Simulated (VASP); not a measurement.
# NbW (Fm-3m) in VASP: a series of runs

The runs below take NbW through single point, with PBE, PBEsol.

Program: VASP 6.6.1. These are calculated values, not measurements. Logs are shortened: lines on timing, memory, paths and dates and some standing lists are left out, and cuts for length are marked.

### 1 The cell of the first run

It takes space group Fm-3m (No. 225, cubic). Conventional cell: a = 5.464 Å, b = 5.464 Å, c = 5.464 Å, α = 90.00°, β = 90.00°, γ = 90.00°. Nb (site symmetry m-3m) has 6 W at 2.73 Å within 3.6 Å. W (site symmetry m-3m) has 6 Nb at 2.73 Å within 3.6 Å.

### 2 Single point, PBE

Input file INCAR:

```
SYSTEM = NbW
PREC = Accurate ; ENCUT = 500
EDIFF = 1E-6 ; ISMEAR = -1
SIGMA = 0.05 ; LREAL = .False.
LASPH = .True. ; NELM = 120
ALGO = Normal ; ISIF = 2
LWAVE = .False. ; LCHARG = .True.
GGA = PE ; LELF = .True.
LVHAR = .True. ; NBANDS = 20
GGA_COMPAT = .False.
```

Input file KPOINTS:

```
regular mesh
0
Gamma
  9 9 9
  0 0 0
```

Input file POSCAR:

```
NbW
1.0
    0.0000000000      2.7318894196      2.7318894196
    2.7318894196      0.0000000000      2.7318894196
    2.7318894196      2.7318894196      0.0000000000
Nb W
1 1
Direct
    0.0000000000      0.0000000000      0.0000000000
    0.5000000000      0.5000000000      0.5000000000
```

Potentials or basis: VASP PAW PBE potentials, release 64 (Nb_sv, W_sv).

Run with:

```
cat potpaw_PBE.64/Nb_sv/POTCAR potpaw_PBE.64/W_sv/POTCAR > POTCAR
mpirun -np 1 vasp_std > vasp.out
```

OUTCAR:

```text
SYSTEM = NbW
   PREC = Accurate
   ENCUT = 500
   EDIFF = 1E-6
   ISMEAR = -1
   LREAL = .False.
   LASPH = .True.
   NELM = 120
   ISIF = 2
   GGA = PE

 ion  position               nearest neighbor table
   1  0.000  0.000  0.000-   2 2.73   2 2.73   2 2.73   2 2.73   2 2.73   2 2.73
   2  0.500  0.500  0.500-   1 2.73   1 2.73   1 2.73   1 2.73   1 2.73   1 2.73

  LATTYP: Found a face centered cubic cell.
 ALAT       =     5.4637788392

  Lattice vectors:

 A1 = (   0.0000000000,   2.7318894196,   2.7318894196)
 A2 = (   2.7318894196,   0.0000000000,   2.7318894196)
 A3 = (   2.7318894196,   2.7318894196,   0.0000000000)

Analysis of symmetry for initial positions (statically):
=====================================================================
 Subroutine PRICEL returns:
 Original cell was already a primitive cell.

 Routine SETGRP: Setting up the symmetry group for a
 face centered cubic supercell.

 Subroutine GETGRP returns: Found 48 space group operations
 (whereof 48 operations were pure point group operations)
 out of a pool of 48 trial point group operations.

The static configuration has the point symmetry O_h .

Analysis of symmetry for dynamics (positions and initial velocities):
=====================================================================
 Subroutine PRICEL returns:
 Original cell was already a primitive cell.

 Routine SETGRP: Setting up the symmetry group for a
 face centered cubic supercell.

 Subroutine GETGRP returns: Found 48 space group operations
 (whereof 48 operations were pure point group operations)
 out of a pool of 48 trial point group operations.

The dynamic configuration has the point symmetry O_h .

 Subroutine INISYM returns: Found 48 space group operations
 (whereof 48 operations are pure point group operations),
 and found     1 'primitive' translations

----------------------------------------------------------------------------------------

                                     Primitive cell

  volume of cell :      40.7774

  direct lattice vectors                    reciprocal lattice vectors
     0.000000000  2.731889420  2.731889420    -0.183023513  0.183023513  0.183023513
     2.731889420  0.000000000  2.731889420     0.183023513 -0.183023513  0.183023513
     2.731889420  2.731889420  0.000000000     0.183023513  0.183023513 -0.183023513

  length of vectors
     3.863475068  3.863475068  3.863475068     0.317006024  0.317006024  0.317006024

  position of ions in fractional coordinates (direct lattice)
     0.000000000  0.000000000  0.000000000
     0.500000000  0.500000000  0.500000000

  ion indices of the primitive-cell ions
   primitive index   ion index
                 1           1
                 2           2

----------------------------------------------------------------------------------------

 KPOINTS: regular mesh

Automatic generation of k-mesh.
 Grid dimensions read from file:
 generate k-points for:    9    9    9

 Generating k-lattice:

  Cartesian coordinates                     Fractional coordinates (reciprocal lattice)
    -0.020335946  0.020335946  0.020335946     0.111111111  0.000000000  0.000000000
     0.020335946 -0.020335946  0.020335946     0.000000000  0.111111111  0.000000000
     0.020335946  0.020335946 -0.020335946     0.000000000  0.000000000  0.111111111

  Length of vectors
     0.035222892  0.035222892  0.035222892

  Shift w.r.t. Gamma in fractional coordinates (k-lattice)
     0.000000000  0.000000000  0.000000000

 Subroutine IBZKPT returns following result:
 ===========================================

 Found     35 irreducible k-points:

 Following reciprocal coordinates:
            Coordinates               Weight
  0.000000  0.000000  0.000000      1.000000
  0.111111  0.000000  0.000000      8.000000
  0.222222  0.000000  0.000000      8.000000
  0.333333  0.000000  0.000000      8.000000
  0.444444  0.000000  0.000000      8.000000
  0.111111  0.111111  0.000000      6.000000
[... 16 lines left out ...]
 -0.333333  0.333333  0.000000     12.000000
  0.444444  0.444444  0.000000      6.000000
 [... further k-points ...]
   k-points           NKPTS =     35   k-points in BZ     NKDIM =     35   number of bands    NBANDS=     20
   number of dos      NEDOS =    301   number of ions     NIONS =      2
   total plane-waves  NPLWV =  21952
   dimension x,y,z NGX =    28 NGY =   28 NGZ =   28
   dimension x,y,z NGXF=    56 NGYF=   56 NGZF=   56
   ions per type =               1   1
   NGX,Y,Z   is equivalent  to a cutoff of  12.05, 12.05, 12.05 a.u.
   NGXF,Y,Z  is equivalent  to a cutoff of  24.10, 24.10, 24.10 a.u.
 SYSTEM =  NbW
   PREC   = accura    normal or accurate (medium, high low for compatibility)
   ISTART =      0    job   : 0-new  1-cont  2-samecut
   ICHARG =      2    charge: 1-file 2-atom 10-const
   ISPIN  =      1    spin polarized calculation?
   LNONCOLLINEAR =      F non collinear calculations
   LSORBIT =      F    spin-orbit coupling
   LASPH  =      T    aspherical Exc in radial PAW
   ENCUT  =  500.0 eV  36.75 Ry    6.06 a.u.   7.04  7.04  7.04*2*pi/ulx,y,z
   NELM   =    120;   NELMIN=  2; NELMDL= -5     # of ELM steps
   EDIFF  = 0.1E-05   stopping-criterion for ELM
   LREAL  =      F    real-space projection
   EDIFFG = 0.1E-04   stopping-criterion for IOM
   NSW    =      0    number of steps for IOM
   IBRION =     -1    ionic relax: 0-MD 1-quasi-New 2-CG
   NFREE  =      0    steps in history (QN), initial steepest desc. (CG)
   ISIF   =      2    stress and relaxation
   ISYM   =      2    0-nonsym 1-usesym 2-fastsym
   POTIM  = 0.5000    time-step for ionic-motion
   TEBEG  =    0.0;   TEEND  =   0.0 temperature during run
   PSTRESS=    0.0 pullay stress
   NELECT =      27.0000    total number of electrons
   NUPDOWN=      -1.0000    fix difference up-down
   EMIN   =  10.00;   EMAX   =-10.00  energy-range for DOS
   EFERMI =   0.00;   METHOD = LEGACY
   ISMEAR =    -1;   SIGMA  =   0.05  broadening in eV -4-tet -1-fermi 0-gaus
   EFERMI_NEDOS =   21; number of points for ismear=-14 and -15
   IALGO  =     38    algorithm
   IMIX   =      4    mixing-type and parameters
     AMIX     =   0.40;   BMIX     =  1.00
     AMIX_MAG =   1.60;   BMIX_MAG =  1.00
  volume/ion in A,a.u.               =      20.39       137.59
  Fermi-wavevector in a.u.,A,eV,Ry     =   1.426887  2.696426 27.701558  2.036007
  Thomas-Fermi vector in A             =   2.547116
   LORBIT       =      0    0 simple, 1 ext, 2 COOP (PROOUT), +10 PAW based schemes
   GGA     = PE    functional components
   LHFCALC =     F    Hartree Fock is set to
   AEXX    =    0.0000 exact exchange contribution
   IVDW    =     0    specifies the selected vdW correction
   LEPSILON=     F    determine dielectric tensor
   LRPA    =     F    only Hartree local field effects (RPA)
 non-spin polarized calculation
  energy-cutoff  :      500.00
  volume of cell :       40.78
 maximum number of plane-waves:      1049
   NGX = 15   NGY = 15   NGZ = 15

 number of electron      27.0000002 magnetization

 Free energy of the ion-electron system (eV)
  ---------------------------------------------------
  ext. energy  EPLUGINS =         0.00000000
  ---------------------------------------------------
  free energy    TOTEN  =       -20.75246147 eV

  energy without entropy =      -20.74114712  energy(sigma->0) =      -20.74680430

 E-fermi :   8.7496     XC(G=0): -11.9420

 val. band max:        8.7475079792   @ k =   0.3333   0.3333   0.0000
 cond. band min:       8.7934721611   @ k =  -0.3333   0.2222   0.0000
 fundamental gap:      0.0459641819
 Fermi energy:         8.7496177530

 k-point     1 :       0.0000    0.0000    0.0000
  band No.  band energies     occupation
      1     -64.9942      2.00000
      2     -45.9301      2.00000
      3     -29.2093      2.00000
      4     -29.2093      2.00000
      5     -29.2093      2.00000
      6     -21.9493      2.00000
[... 12 lines left out ...]
     19      15.7431      0.00000
     20      16.2994      0.00000

 k-point     2 :       0.1111    0.0000    0.0000
  band No.  band energies     occupation
      1     -64.9940      2.00000
      2     -45.9299      2.00000
      3     -29.2110      2.00000
      4     -29.2087      2.00000
      5     -29.2087      2.00000
      6     -21.9648      2.00000
[... 12 lines left out ...]
     19      14.8502      0.00000
     20      16.7581      0.00000

 k-point     3 :       0.2222    0.0000    0.0000
  band No.  band energies     occupation
      1     -64.9935      2.00000
      2     -45.9295      2.00000
      3     -29.2154      2.00000
      4     -29.2071      2.00000
      5     -29.2071      2.00000
      6     -22.0036      2.00000
[... 12 lines left out ...]
     19      13.2000      0.00000
     20      16.1268      0.00000

 k-point     4 :       0.3333    0.0000    0.0000
  band No.  band energies     occupation
      1     -64.9931      2.00000
      2     -45.9289      2.00000
      3     -29.2204      2.00000
      4     -29.2053      2.00000
      5     -29.2053      2.00000
      6     -22.0472      2.00000
[... 12 lines left out ...]
     19      11.6063      0.00000
     20      13.7143      0.00000

 k-point     5 :       0.4444    0.0000    0.0000
  band No.  band energies     occupation
      1     -64.9927      2.00000
      2     -45.9286      2.00000
      3     -29.2237      2.00000
      4     -29.2041      2.00000
      5     -29.2041      2.00000
      6     -22.0754      2.00000
[... 12 lines left out ...]
     19      10.5012      0.00000
     20      12.0312      0.00000

 k-point     6 :       0.1111    0.1111    0.0000
  band No.  band energies     occupation
      1     -64.9939      2.00000
      2     -45.9298      2.00000
      3     -29.2125      2.00000
      4     -29.2125      2.00000
      5     -29.2051      2.00000
      6     -21.9810      2.00000
[... 12 lines left out ...]
     19      15.7164      0.00000
     20      16.9099      0.00000

 k-point     7 :       0.2222    0.1111    0.0000
  band No.  band energies     occupation
      1     -64.9936      2.00000
      2     -45.9293      2.00000
      3     -29.2166      2.00000
      4     -29.2144      2.00000
      5     -29.2042      2.00000
      6     -22.0108      2.00000
[... 12 lines left out ...]
     19      14.7294      0.00000
     20      17.3525      0.00000
[... 277 lines left out ...]
 k-point    20 :       0.3333    0.3333    0.0000
  band No.  band energies     occupation
      1     -64.9927      2.00000
      2     -45.9263      2.00000
      3     -29.2375      2.00000
      4     -29.2302      2.00000
      5     -29.2302      2.00000
      6     -22.0265      2.00000
[... 12 lines left out ...]
     19      15.5749      0.00000
     20      16.0687      0.00000

 k-point    21 :       0.4444    0.3333    0.0000
  band No.  band energies     occupation
      1     -64.9924      2.00000
      2     -45.9253      2.00000
      3     -29.2543      2.00000
      4     -29.2326      2.00000
      5     -29.2312      2.00000
      6     -22.0100      2.00000
[... 12 lines left out ...]
     19      13.7937      0.00000
     20      14.4776      0.00000

 k-point    22 :      -0.4444    0.3333    0.0000
  band No.  band energies     occupation
      1     -64.9923      2.00000
      2     -45.9252      2.00000
      3     -29.2618      2.00000
      4     -29.2311      2.00000
      5     -29.2256      2.00000
      6     -22.0054      2.00000
[... 12 lines left out ...]
     19      12.4747      0.00000
     20      12.8392      0.00000

 k-point    23 :      -0.3333    0.3333    0.0000
  band No.  band energies     occupation
      1     -64.9923      2.00000
      2     -45.9259      2.00000
      3     -29.2568      2.00000
      4     -29.2262      2.00000
      5     -29.2161      2.00000
      6     -22.0337      2.00000
[... 12 lines left out ...]
     19      11.8845      0.00000
     20      13.5480      0.00000

 k-point    24 :       0.4444    0.4444    0.0000
  band No.  band energies     occupation
      1     -64.9923      2.00000
      2     -45.9243      2.00000
      3     -29.2702      2.00000
      4     -29.2365      2.00000
      5     -29.2365      2.00000
      6     -21.9935      2.00000
[... 12 lines left out ...]
     19      14.1752      0.00000
     20      14.1752      0.00000

 [... further k-points ...]

------------------------ aborting loop because EDIFF is reached ----------------------------------------

  FORCE on cell =-STRESS in cart. coord.  units (eV):
  Direction    XX          YY          ZZ          XY          YZ          ZX
  --------------------------------------------------------------------------------------
  -------------------------------------------------------------------------------------
  Total       -2.2484570     -2.2484570     -2.2484570     -0.0000000      0.0000000      0.0000000
  in kB      -88.3437483    -88.3437483    -88.3437483     -0.0000000      0.0000000      0.0000000
  external PRESSURE =     -88.3437483 kB  Pullay stress =       0.0000000 kB

 VOLUME and BASIS-vectors are now :
 -----------------------------------------------------------------------------
  energy-cutoff  :      500.00
  volume of cell :       40.78
      direct lattice vectors                 reciprocal lattice vectors
     0.000000000  2.731889420  2.731889420    -0.183023513  0.183023513  0.183023513
     2.731889420  0.000000000  2.731889420     0.183023513 -0.183023513  0.183023513
     2.731889420  2.731889420  0.000000000     0.183023513  0.183023513 -0.183023513

 POSITION                                       TOTAL-FORCE (eV/Angst)
 -----------------------------------------------------------------------------------
      0.00000      0.00000      0.00000        -0.000000     -0.000000     -0.000000
      2.73189      2.73189      2.73189         0.000000      0.000000      0.000000
 -----------------------------------------------------------------------------------
    total drift:                                0.000000      0.000000      0.000000

  FREE ENERGIE OF THE ION-ELECTRON SYSTEM (eV)
  ---------------------------------------------------
  free  energy   TOTEN  =       -20.7524614708 eV

  energy  without entropy=      -20.7411471232  energy(sigma->0) =      -20.74680430
```

Wall time 20 s (1 thread of Intel Xeon 8481C, shared host); peak memory 0.17 GiB.

What came out:

```
Free energy            : -20.7525 eV
Pressure               : -8.8 GPa
Band gap on the k mesh : zero (an odd number of electrons rules out a gap without spin polarisation)
```

Caveat: the cell stands under tension; spin-orbit coupling is left out, which moves the levels of the heavy elements.

(Continued in part 2 of 2.)

The gap in the log of VASP goes by the Fermi energy; the results here count the filled bands.